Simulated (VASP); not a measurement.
Calculation: revTPSS meta-GGA, VASP's PBE PAW potentials (set 64) (plane waves; VASP).

Input for VASP

**KPOINTS**
```
Automatic mesh
0
Gamma
10 10 8
0 0 0
```

### INCAR
```
SYSTEM = MgB2
PREC = Accurate; ENCUT = 520; LREAL = .False.
LASPH = .True.
EDIFF = 1E-6; NELM = 100; ALGO = Normal
LMIXTAU = .True.
ISMEAR = 1; SIGMA = 0.1
METAGGA = RTPSS
IBRION = 2; NSW = 60; ISIF = 3
EDIFFG = -0.02
LWAVE = .False.; LCHARG = .False.
```

POSCAR:
```
MgB2
1.0
  1.5358125380  -2.6601048580   0.0000000000
  1.5358125380   2.6601048580   0.0000000000
  0.0000000000   0.0000000000   3.4733760210
Mg B
1 2
direct
  0.0000000000   0.0000000000   0.0000000000
  0.3333330000   0.6666670000   0.5000000000
  0.6666670000   0.3333330000   0.5000000000
```

POTCAR, in this order: Mg B (PBE.64 set). Program: vasp_std.

The run wrote:

**OSZICAR**
```
       N       E                     dE             d eps       ncg     rms          rms(c)
DAV:   1     0.222504004419E+02    0.22250E+02   -0.45086E+03  1152   0.101E+03
DAV:   2    -0.144132183193E+02   -0.36664E+02   -0.34762E+02  1776   0.181E+02
DAV:   3    -0.152222328949E+02   -0.80901E+00   -0.74976E+00  1752   0.333E+01
DAV:   4    -0.152267087253E+02   -0.44758E-02   -0.39979E-02  2000   0.214E+00
DAV:   5    -0.152267234097E+02   -0.14684E-04   -0.14639E-04  1832   0.601E-02    0.447E+00
DAV:   6    -0.191058587794E+02   -0.38791E+01   -0.10476E+01  1120   0.502E+01    0.294E+00
DAV:   7    -0.183213260372E+02    0.78453E+00   -0.33853E+00  1328   0.178E+01    0.111E+00
DAV:   8    -0.189483569078E+02   -0.62703E+00   -0.11002E+00  1120   0.143E+01    0.498E-01
DAV:   9    -0.191302618535E+02   -0.18190E+00   -0.28005E-01  1144   0.778E+00    0.226E-01
DAV:  10    -0.191248638414E+02    0.53980E-02   -0.51308E-02  1296   0.272E+00    0.723E-02
DAV:  11    -0.191499766850E+02   -0.25113E-01   -0.28167E-02  1224   0.190E+00    0.122E-01
DAV:  12    -0.191524081259E+02   -0.24314E-02   -0.24789E-03  1448   0.467E-01    0.417E-02
DAV:  13    -0.191527223988E+02   -0.31427E-03   -0.47562E-04  1400   0.204E-01    0.101E-02
DAV:  14    -0.191528981295E+02   -0.17573E-03   -0.99259E-05  1168   0.145E-01    0.530E-03
DAV:  15    -0.191528985756E+02   -0.44608E-06   -0.18012E-06  1744   0.162E-02
   1 F= -.19152899E+02 E0= -.19153119E+02  d E =-.191529E+02
       N       E                     dE             d eps       ncg     rms          rms(c)
DAV:   1    -0.191531281822E+02   -0.23005E-03   -0.70519E-03  1200   0.100E+00    0.557E-02
DAV:   2    -0.191532931296E+02   -0.16495E-03   -0.77327E-05  1480   0.959E-02    0.318E-02
DAV:   3    -0.191532556725E+02    0.37457E-04   -0.36878E-04  1304   0.109E-01    0.111E-02
DAV:   4    -0.191532601552E+02   -0.44827E-05   -0.34684E-05  1248   0.385E-02    0.359E-03
DAV:   5    -0.191532572646E+02    0.28906E-05   -0.62593E-06  1344   0.180E-02    0.801E-04
DAV:   6    -0.191532587980E+02   -0.15334E-05   -0.36256E-06  1200   0.202E-02    0.719E-04
DAV:   7    -0.191532593850E+02   -0.58698E-06   -0.37597E-07   656   0.631E-03
   2 F= -.19153259E+02 E0= -.19153481E+02  d E =-.360809E-03
       N       E                     dE             d eps       ncg     rms          rms(c)
DAV:   1    -0.191532841744E+02   -0.25376E-04   -0.32310E-04  1200   0.216E-01    0.120E-02
DAV:   2    -0.191532916755E+02   -0.75011E-05   -0.35623E-06  1520   0.198E-02    0.676E-03
DAV:   3    -0.191532915975E+02    0.77953E-07   -0.14928E-05  1304   0.221E-02    0.203E-03
DAV:   4    -0.191532912095E+02    0.38804E-06   -0.12115E-06   920   0.713E-03
   3 F= -.19153291E+02 E0= -.19153513E+02  d E =-.392634E-03
```

File OUTCAR:
```
------------------------ aborting loop because EDIFF is reached ----------------------------------------
  FORCE on cell =-STRESS in cart. coord.  units (eV):
  Direction    XX          YY          ZZ          XY          YZ          ZX
  --------------------------------------------------------------------------------------
  Total       -0.0255195     -0.0255195      0.0478993      0.0000000     -0.0000000     -0.0000000
  in kB       -1.4329060     -1.4329055      2.6895150      0.0000000     -0.0000000     -0.0000000
  external PRESSURE =      -0.0587655 kB  Pullay stress =       0.0000000 kB
  volume of cell :       28.53
      direct lattice vectors                 reciprocal lattice vectors
     1.538482521 -2.664729402 -0.000000000     0.324995567 -0.187636313  0.000000000
     1.538482521  2.664729402  0.000000000     0.324995567  0.187636313  0.000000000
    -0.000000000 -0.000000000  3.480084614     0.000000000 -0.000000000  0.287349335
 POSITION                                       TOTAL-FORCE (eV/Angst)
 -----------------------------------------------------------------------------------
      0.00000      0.00000      0.00000         0.000000      0.000000      0.000000
      1.53848      0.88824      1.74004         0.000000      0.000000      0.000000
      1.53848     -0.88824      1.74004        -0.000000     -0.000000     -0.000000
 -----------------------------------------------------------------------------------
    total drift:                                0.000000     -0.000000      0.000000
  FREE ENERGIE OF THE ION-ELECTRON SYSTEM (eV)
  ---------------------------------------------------
  free  energy   TOTEN  =       -19.1532912095 eV

  energy  without entropy=      -19.1539551125  energy(sigma->0) =      -19.15351251

 reached required accuracy - stopping structural energy minimisation
```
(Selected blocks of OUTCAR.)

File CONTCAR:
```
MgB2
   1.00000000000000
     1.5384825213360709   -2.6647294022445580   -0.0000000000000000
     1.5384825213360709    2.6647294022445580    0.0000000000000000
    -0.0000000000000000   -0.0000000000000000    3.4800846135875418
  Mg              B
     1     2
Direct
     0.0000000000000000    0.0000000000000000    0.0000000000000000
     0.3333330000000032    0.6666669999999968    0.5000000000000000
     0.6666669999999968    0.3333330000000032    0.5000000000000000
```

### OUTCAR
```
 val. band max:        5.4181309473   @ k =   0.4000   0.2000   0.1250

 cond. band min:       5.5190843222   @ k =   0.3000   0.2000   0.0000


 Fermi energy:         5.4621657870

 k-point     1 :       0.0000    0.0000    0.0000
  band No.  band energies     occupation
      1      -7.3534      2.00000
      2       2.4871      2.00000
      3       5.7432     -0.00052
      4       5.7432     -0.00052
      5       7.1922     -0.00000
      6      11.8118      0.00000
      7      11.8118      0.00000
      8      13.5497      0.00000

 k-point     2 :       0.1000   -0.0000    0.0000
  band No.  band energies     occupation
      1      -7.1763      2.00000
      2       2.6588      2.00000
      3       4.8597      2.00000
      4       5.3425      2.07065
      5       7.3458     -0.00000
      6      11.6368      0.00000
      7      12.5723      0.00000
      8      13.9722      0.00000

 k-point     3 :       0.2000   -0.0000    0.0000
  band No.  band energies     occupation
      1      -6.6482      2.00000
      2       2.9476      2.00000
      3       3.1680      2.00000
      4       4.5436      2.00000
      5       7.8109      0.00000
      6      11.0576      0.00000
      7      13.4401      0.00000
      8      14.4281      0.00000

 k-point     4 :       0.3000    0.0000    0.0000
  band No.  band energies     occupation
      1      -5.7783      2.00000
      2       0.8238      2.00000
      3       3.8108      2.00000
      4       3.9885      2.00000
      5       8.4946      0.00000
      6      10.5429      0.00000
      7      11.4395      0.00000
      8      14.6058      0.00000

 k-point     5 :       0.4000   -0.0000    0.0000
  band No.  band energies     occupation
      1      -4.5895      2.00000
      2      -1.1839      2.00000
      3       3.3302      2.00000
      4       5.0140      2.00000
      5       9.0596      0.00000
      6       9.5794      0.00000
      7      10.5392      0.00000
...
```

The compound is MgB2 in the AlB2 type structure. This run relaxes it. It is a metal: the "val. band max" and "cond. band min" printed above are only the levels of the k-mesh on either side of the Fermi energy, not the edges of a gap. Symmetry was kept, so distortions that lower it aren't found. The start is the result of an earlier pass.
